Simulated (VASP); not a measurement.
# Rh in VASP: electric field gradients with RPBE

Aim: the electric field gradients of Rh with RPBE.

Program: VASP 6.6.1. These are calculated values, not measurements. Logs are shortened: lines on timing, memory, paths and dates and some standing lists are left out, and cuts for length are marked.

## 1. The cell of the first run

The cell holds a slab with vacuum, 7 atoms: a = 3.853 Å, b = 2.725 Å, c = 22.387 Å, α = 90.00°, β = 90.00°, γ = 90.00°.

## 2. Electric field gradients, RPBE

The input, INCAR:

```
SYSTEM = Rh
PREC = Accurate ; ENCUT = 520
EDIFF = 1E-8 ; ISMEAR = -1
SIGMA = 0.05 ; LREAL = .False.
LASPH = .True. ; NELM = 100
ALGO = Normal ; ISIF = 2
LWAVE = .False. ; LCHARG = .False.
GGA = RP ; LEFG = .True.
NBANDS = 62 ; KPAR = 4
```

The input, KPOINTS:

```
Automatic mesh
0
Gamma
  12 16 1
  0 0 0
```

The input, POSCAR:

```
Rh
1.0
    3.8534495473      0.0000000000      0.0000000000
    0.0000000000      2.7248003058      0.0000000000
    0.0000000000      0.0000000000     22.3874034367
Rh
7
Direct
    0.0000000000      0.0000000000      0.6780166055
    0.5000000000      0.5000000000      0.6231893826
    0.0000000000      0.0000000000      0.5608556570
    0.5000000000      0.5000000000      0.5000000000
    0.0000000000      0.0000000000      0.4391443430
    0.5000000000      0.5000000000      0.3768106174
    0.0000000000      0.0000000000      0.3219833945
```

Potentials or basis: VASP PAW PBE potentials, release 64 (Rh_pv).

Run with:

```bash
$ cat potpaw_PBE.64/Rh_pv/POTCAR > POTCAR
$ mpirun -np 4 vasp_std > vasp.out
```

OUTCAR:

```text
SYSTEM = Rh
   PREC = Accurate
   ENCUT = 520
   EDIFF = 1E-8
   ISMEAR = -1
   LREAL = .False.
   LASPH = .True.
   NELM = 100
   ISIF = 2
   GGA = RP

 ion  position               nearest neighbor table
   1  0.000  0.000  0.678-   3 2.62   2 2.66   2 2.66   2 2.66   2 2.66
   2  0.500  0.500  0.623-   1 2.66   1 2.66   1 2.66   1 2.66   3 2.74   3 2.74   3 2.74   3 2.74
                             4 2.76
   3  0.000  0.000  0.561-   1 2.62   5 2.72   4 2.72   4 2.72   4 2.72   4 2.72   2 2.74   2 2.74
                             2 2.74   2 2.74
   4  0.500  0.500  0.500-   3 2.72   5 2.72   3 2.72   5 2.72   3 2.72   5 2.72   3 2.72   5 2.72
                             2 2.76   6 2.76
   5  0.000  0.000  0.439-   7 2.62   3 2.72   4 2.72   4 2.72   4 2.72   4 2.72   6 2.74   6 2.74
                             6 2.74   6 2.74
   6  0.500  0.500  0.377-   7 2.66   7 2.66   7 2.66   7 2.66   5 2.74   5 2.74   5 2.74   5 2.74
                             4 2.76
   7  0.000  0.000  0.322-   5 2.62   6 2.66   6 2.66   6 2.66   6 2.66

  LATTYP: Found a simple orthorhombic cell.
 ALAT       =     2.7248003058
 B/A-ratio  =     1.4142135624
 C/A-ratio  =     8.2161629933

  Lattice vectors:

 A1 = (   0.0000000000,  -2.7248003058,   0.0000000000)
 A2 = (   3.8534495473,   0.0000000000,   0.0000000000)
 A3 = (   0.0000000000,   0.0000000000,  22.3874034367)

Analysis of symmetry for initial positions (statically):
=====================================================================
 Subroutine PRICEL returns:
 Original cell was already a primitive cell.

 Routine SETGRP: Setting up the symmetry group for a
 simple orthorhombic supercell.

 Subroutine GETGRP returns: Found  8 space group operations
 (whereof  8 operations were pure point group operations)
 out of a pool of  8 trial point group operations.

The static configuration has the point symmetry D_2h.

Analysis of symmetry for dynamics (positions and initial velocities):
=====================================================================
 Subroutine PRICEL returns:
 Original cell was already a primitive cell.

 Routine SETGRP: Setting up the symmetry group for a
 simple orthorhombic supercell.

 Subroutine GETGRP returns: Found  8 space group operations
 (whereof  8 operations were pure point group operations)
 out of a pool of  8 trial point group operations.

The dynamic configuration has the point symmetry D_2h.

 Subroutine INISYM returns: Found  8 space group operations
 (whereof  8 operations are pure point group operations),
 and found     1 'primitive' translations

----------------------------------------------------------------------------------------

                                     Primitive cell

  volume of cell :     235.0651

  direct lattice vectors                    reciprocal lattice vectors
     3.853449547  0.000000000  0.000000000     0.259507744  0.000000000  0.000000000
     0.000000000  2.724800306  0.000000000     0.000000000  0.366999372  0.000000000
     0.000000000  0.000000000 22.387403437     0.000000000  0.000000000  0.044667976

  length of vectors
     3.853449547  2.724800306 22.387403437     0.259507744  0.366999372  0.044667976

  position of ions in fractional coordinates (direct lattice)
     0.000000000  0.000000000  0.678016605
     0.500000000  0.500000000  0.623189383
     0.000000000  0.000000000  0.560855657
     0.500000000  0.500000000  0.500000000
     0.000000000  0.000000000  0.439144343
     0.500000000  0.500000000  0.376810617
     0.000000000  0.000000000  0.321983395

  ion indices of the primitive-cell ions
   primitive index   ion index
                 1           1
                 2           2
                 3           3
                 4           4
                 5           5
                 6           6
                 7           7

[... 72 lines left out ...]
   LREAL  =      F    real-space projection
   EDIFFG = 0.1E-06   stopping-criterion for IOM
   NSW    =      0    number of steps for IOM
   IBRION =     -1    ionic relax: 0-MD 1-quasi-New 2-CG
   NFREE  =      0    steps in history (QN), initial steepest desc. (CG)
   ISIF   =      2    stress and relaxation
   ISYM   =      2    0-nonsym 1-usesym 2-fastsym
   POTIM  = 0.5000    time-step for ionic-motion
   TEBEG  =    0.0;   TEEND  =   0.0 temperature during run
   PSTRESS=    0.0 pullay stress
   NELECT =     105.0000    total number of electrons
   NUPDOWN=      -1.0000    fix difference up-down
   EMIN   =  10.00;   EMAX   =-10.00  energy-range for DOS
   EFERMI =   0.00;   METHOD = LEGACY
   ISMEAR =    -1;   SIGMA  =   0.05  broadening in eV -4-tet -1-fermi 0-gaus
   EFERMI_NEDOS =   21; number of points for ismear=-14 and -15
   IALGO  =     38    algorithm
   IMIX   =      4    mixing-type and parameters
     AMIX     =   0.40;   BMIX     =  1.00
     AMIX_MAG =   1.60;   BMIX_MAG =  1.00
  volume/ion in A,a.u.               =      33.58       226.61
  Fermi-wavevector in a.u.,A,eV,Ry     =   1.251436  2.364871 21.307969  1.566092
  Thomas-Fermi vector in A             =   2.385383
   LORBIT       =      0    0 simple, 1 ext, 2 COOP (PROOUT), +10 PAW based schemes
   GGA     = RP    functional components
   LHFCALC =     F    Hartree Fock is set to
   AEXX    =    0.0000 exact exchange contribution
   IVDW    =     0    specifies the selected vdW correction
   LEPSILON=     F    determine dielectric tensor
   LRPA    =     F    only Hartree local field effects (RPA)
 non-spin polarized calculation
  energy-cutoff  :      520.00
  volume of cell :      235.07
 maximum number of plane-waves:      6394
 NGX is ok and might be reduce to    30
   NGX = 15   NGY = 11   NGZ = 83

 number of electron     105.0000051 magnetization

 Free energy of the ion-electron system (eV)
  ---------------------------------------------------
  ext. energy  EPLUGINS =         0.00000000
  ---------------------------------------------------
  free energy    TOTEN  =       -43.54682035 eV

  energy without entropy =      -43.43903207  energy(sigma->0) =      -43.49292621

 E-fermi :   2.2147     XC(G=0):  -6.7043

 val. band max:        2.2103463336   @ k =   0.1667   0.1875   0.0000
 cond. band min:       2.2153321809   @ k =   0.5000   0.3750   0.0000
 fundamental gap:      0.0049858473
 Fermi energy:         2.2146648417

 k-point     1 :       0.0000    0.0000    0.0000
  band No.  band energies     occupation
      1     -44.6307      2.00000
      2     -44.5666      2.00000
      3     -44.5469      2.00000
      4     -44.4340      2.00000
      5     -44.4146      2.00000
      6     -44.3713      2.00000
[... 1549 lines left out ...]
     61       5.6047      0.00000
     62       7.2517      0.00000

 [... further k-points ...]

------------------------ aborting loop because EDIFF is reached ----------------------------------------

  FORCE on cell =-STRESS in cart. coord.  units (eV):
  Direction    XX          YY          ZZ          XY          YZ          ZX
  --------------------------------------------------------------------------------------
  -------------------------------------------------------------------------------------
  Total       -1.8449505     -3.2750384     -0.5441113     -0.0000000      0.0000000      0.0000000
  in kB      -12.5749775    -22.3222978     -3.7086020     -0.0000000      0.0000000      0.0000000
  external PRESSURE =     -12.8686258 kB  Pullay stress =       0.0000000 kB

 VOLUME and BASIS-vectors are now :
 -----------------------------------------------------------------------------
  energy-cutoff  :      520.00
  volume of cell :      235.07
      direct lattice vectors                 reciprocal lattice vectors
     3.853449547  0.000000000  0.000000000     0.259507744  0.000000000  0.000000000
     0.000000000  2.724800306  0.000000000     0.000000000  0.366999372  0.000000000
     0.000000000  0.000000000 22.387403437     0.000000000  0.000000000  0.044667976

 POSITION                                       TOTAL-FORCE (eV/Angst)
 -----------------------------------------------------------------------------------
      0.00000      0.00000     15.17903         0.000000     -0.000000      0.006076
      1.92672      1.36240     13.95159        -0.000000      0.000000      0.006112
      0.00000      0.00000     12.55610        -0.000000     -0.000000     -0.212154
      1.92672      1.36240     11.19370        -0.000000     -0.000000     -0.000000
      0.00000      0.00000      9.83130        -0.000000     -0.000000      0.212154
      1.92672      1.36240      8.43581        -0.000000     -0.000000     -0.006112
      0.00000      0.00000      7.20837        -0.000000     -0.000000     -0.006076
 -----------------------------------------------------------------------------------
    total drift:                                0.000000      0.000000      0.000000

  FREE ENERGIE OF THE ION-ELECTRON SYSTEM (eV)
  ---------------------------------------------------
  free  energy   TOTEN  =       -43.5468203467 eV

  energy  without entropy=      -43.4390320683  energy(sigma->0) =      -43.49292621

 Electric field gradients (V/A^2)
---------------------------------------------------------------------
 ion       V_xx      V_yy      V_zz      V_xy      V_xz      V_yz
---------------------------------------------------------------------
   1      -1.531   -20.783    22.314     0.000    -0.000     0.000
   2       0.007    -3.044     3.036    -0.000     0.000     0.000
   3       0.555    -8.270     7.715     0.000    -0.000    -0.000
   4     -13.502    15.942    -2.440    -0.000    -0.000     0.000
   5       0.555    -8.270     7.715     0.000     0.000     0.000
   6       0.007    -3.044     3.036     0.000    -0.000    -0.000
   7      -1.531   -20.783    22.314     0.000    -0.000     0.000
---------------------------------------------------------------------

 Electric field gradients after diagonalization (V/A^2)
 (convention: |V_zz| > |V_xx| > |V_yy|)
----------------------------------------------------------------------
 ion       V_xx      V_yy      V_zz     asymmetry (V_yy - V_xx)/ V_zz
----------------------------------------------------------------------
   1     -20.783    -1.531    22.314       0.863
   2       3.036     0.007    -3.044       0.995
   3       7.715     0.555    -8.270       0.866
   4     -13.502    -2.440    15.942       0.694
   5       7.715     0.555    -8.270       0.866
   6       3.036     0.007    -3.044       0.995
   7     -20.783    -1.531    22.314       0.863
----------------------------------------------------------------------

           NMR quadrupolar parameters

 Cq : quadrupolar parameter    Cq=e*Q*V_zz/h
 eta: asymmetry parameters     (V_yy - V_xx)/ V_zz
 Q  : nuclear electric quadrupole moment in mb (millibarn)
----------------------------------------------------------------------
 ion       Cq(MHz)       eta       Q (mb)
----------------------------------------------------------------------
   1       0.054       0.863       1.000
   2      -0.007       0.995       1.000
   3      -0.020       0.866       1.000
   4       0.039       0.694       1.000
   5      -0.020       0.866       1.000
   6      -0.007       0.995       1.000
   7       0.054       0.863       1.000
----------------------------------------------------------------------
```

Run time: 7.2 min. Hardware: 4 MPI ranks of AMD EPYC 7R13 (Zen 3), shared host; peak memory 0.7 GiB.

What came out:

```yaml
Free_energy: -43.5468 eV
Largest_force: 0.212 eV/Å
Band_gap_on_the_k_mesh: zero (an odd number of electrons rules out a gap without spin polarisation)
Largest_electric_field_gradient_by_atom: Rh +22.3, -3.0, -8.3, +15.9 (each value once) V/Å²
```

Forces in eV/Å, atoms in the order of the input:
```
Rh   0.000  0.000  0.006
Rh   0.000  0.000  0.006
Rh   0.000  0.000 -0.212
Rh   0.000  0.000  0.000
Rh   0.000  0.000  0.212
Rh   0.000  0.000 -0.006
Rh   0.000  0.000 -0.006
```

Levels at points of the mesh, in eV from the Fermi level:
| k point | band 49 | band 50 | band 51 | band 52 | band 53 | band 54 | band 55 | band 56 | band 57 | band 58 |
| --- | --- | --- | --- | --- | --- | --- | --- | --- | --- | --- |
| (0.00, 0.00, 0.00) | -0.94 | -0.86 | -0.80 | -0.69 | -0.20 | -0.12 | 0.11 | 0.28 | 0.36 | 0.70 |
| (0.50, 0.00, 0.00) | -0.68 | -0.13 | -0.05 | -0.05 | 0.14 | 0.18 | 0.32 | 0.39 | 0.41 | 0.43 |
| (0.00, 0.50, 0.00) | 0.22 | 0.25 | 0.25 | 0.47 | 0.53 | 0.68 | 0.80 | 0.92 | 2.98 | 3.11 |
| (0.50, 0.50, 0.00) | -0.11 | 0.45 | 0.48 | 0.50 | 0.51 | 0.57 | 0.65 | 0.82 | 1.82 | 1.98 |

Electric field gradients, principal values (V/Å²):
```csv
atom,least,middle,greatest (by size)
1 Rh,-1.531,-20.783,22.314
2 Rh,0.007,3.036,-3.044
3 Rh,0.555,7.715,-8.270
4 Rh,-2.440,-13.502,15.942
5 Rh,0.555,7.715,-8.270
6 Rh,0.007,3.036,-3.044
7 Rh,-1.531,-20.783,22.314
```

Caveat: there is no dipole correction, which matters where the two faces differ; without QUAD_EFG the Cq values of the log hold for a quadrupole moment of 1 mb, not for the nuclei; the PAW data sets were made with another functional, which shifts forces and pressure a little.
